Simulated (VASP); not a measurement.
All values below come from PBEsol GGA, VASP's PBE PAW potentials (set 64) (plane waves; VASP).

A VASP calculation is set up with these files.

INCAR:
```
SIGMA=0.05
SYSTEM=CuGaSe2
LCHARG=F
LREAL=F   # projection in real space or not
NELM=100   # most electronic steps
LMAXMIX=4
LASPH=T
GGA=PS   # PBEsol
EDIFFG=-0.02   # ionic stop
LWAVE=F
NSW=40   # most ionic steps
ALGO=Normal   # blocked Davidson
ISIF=3   # ions, shape and volume
ISMEAR=0
EDIFF=1E-6   # SCF stop (eV)
PREC=Accurate
ENCUT=500
PSTRESS=200   # kbar
IBRION=2   # conjugate gradients
```

### POSCAR
```
CuGaSe2
1
   -2.6246982199     2.6246982199     5.2072299936
    2.6246982199    -2.6246982199     5.2072299936
    2.6246982199     2.6246982199    -5.2072299936
Ga Cu Se
2 2 4
Direct
  0.5000000000   0.5000000000   1.0000000000
  0.2500000000   0.7500000000   0.5000000000
  1.0000000000   1.0000000000   1.0000000000
  0.7500000000   0.2500000000   0.5000000000
  0.8750000000   0.8845106598   0.5095106598
  0.1154893402   0.6250000000   0.9904893402
  0.3750000000   0.3654893402   0.4904893402
  0.6345106598   0.1250000000   0.0095106598
```

**KPOINTS**
```
Regular mesh
0
gamma
  6 6 6
```

POTCAR, in this order: Ga_d Cu Se (PBE.64 set). Program: vasp_std.

The run wrote:

OSZICAR:
```
       N       E                     dE             d eps       ncg     rms          rms(c)
DAV:   1     0.729916733677E+03    0.72992E+03   -0.31164E+04  2642   0.235E+03
DAV:   2     0.988605182047E+02   -0.63106E+03   -0.61353E+03  2652   0.596E+02
DAV:   3    -0.257873954580E+02   -0.12465E+03   -0.12158E+03  3078   0.222E+02
DAV:   4    -0.350884789723E+02   -0.93011E+01   -0.91922E+01  3589   0.607E+01
DAV:   5    -0.353930347491E+02   -0.30456E+00   -0.30353E+00  3776   0.117E+01    0.153E+01
DAV:   6    -0.353430334805E+02    0.50001E-01   -0.49522E+01  3618   0.119E+02    0.106E+01
DAV:   7    -0.327775968576E+02    0.25654E+01   -0.11891E+01  3240   0.854E+01    0.437E+00
DAV:   8    -0.330644338788E+02   -0.28684E+00   -0.51118E+00  4133   0.285E+01    0.364E+00
DAV:   9    -0.328900810491E+02    0.17435E+00   -0.13252E+00  3636   0.222E+01    0.555E-01
DAV:  10    -0.328966247323E+02   -0.65437E-02   -0.79551E-02  4418   0.431E+00    0.284E-01
DAV:  11    -0.328968699591E+02   -0.24523E-03   -0.19624E-02  3740   0.248E+00    0.166E-01
DAV:  12    -0.328965448608E+02    0.32510E-03   -0.26399E-03  3704   0.112E+00    0.192E-02
DAV:  13    -0.328965569143E+02   -0.12053E-04   -0.22768E-04  3358   0.108E-01    0.255E-02
DAV:  14    -0.328965585509E+02   -0.16366E-05   -0.10373E-05  3725   0.413E-02    0.116E-02
DAV:  15    -0.328965586040E+02   -0.53055E-07   -0.29574E-06  2329   0.135E-02
   1 F= -.14984524E+02 E0= -.14984524E+02  d E =-.149845E+02
```

OUTCAR:
```
------------------------ aborting loop because EDIFF is reached ----------------------------------------
  FORCE on cell =-STRESS in cart. coord.  units (eV):
  Direction    XX          YY          ZZ          XY          YZ          ZX
  --------------------------------------------------------------------------------------
  Total       17.8408007     17.8408007     17.8254399      0.0000000     -0.0000000      0.0000000
  in kB      199.2046262    199.2046262    199.0331120      0.0000000     -0.0000000      0.0000000
  external PRESSURE =      -0.8525452 kB  Pullay stress =     200.0000000 kB
  volume of cell :      143.49
      direct lattice vectors                 reciprocal lattice vectors
    -2.624698220  2.624698220  5.207229994     0.000000000  0.190498091  0.096020341
     2.624698220 -2.624698220  5.207229994     0.190498091  0.000000000  0.096020341
     2.624698220  2.624698220 -5.207229994     0.190498091  0.190498091  0.000000000
 POSITION                                       TOTAL-FORCE (eV/Angst)
 -----------------------------------------------------------------------------------
      0.00000      0.00000      5.20723        -0.000000      0.000000     -0.000000
      2.62470      0.00000      2.60361         0.000000      0.000000     -0.000000
      0.00000      0.00000      0.00000        -0.000000      0.000000     -0.000000
      0.00000      2.62470      2.60361        -0.000000      0.000000      0.000000
      1.36227      1.31235      6.50904         0.003638     -0.000000      0.000000
      3.93705      1.26242     -1.30181         0.000000     -0.003638     -0.000000
      1.26242      1.31235      1.30181        -0.003638      0.000000     -0.000000
     -1.31235      1.36227      3.90542        -0.000000      0.003638      0.000000
 -----------------------------------------------------------------------------------
    total drift:                                0.000008      0.000008      0.000006
  FREE ENERGIE OF THE ION-ELECTRON SYSTEM (eV)
  ---------------------------------------------------
  free  energy   TOTEN  =       -32.8965586040 eV

  energy  without entropy=      -32.8965586040  energy(sigma->0) =      -32.89655860
  enthalpy is  TOTEN    =       -14.9845240617 eV   P V=       17.9120345423

 reached required accuracy - stopping structural energy minimisation
```
(Selected blocks of OUTCAR.)

The compound is CuGaSe2 in the chalcopyrite structure. It was relaxed first under an external pressure of 20 GPa.
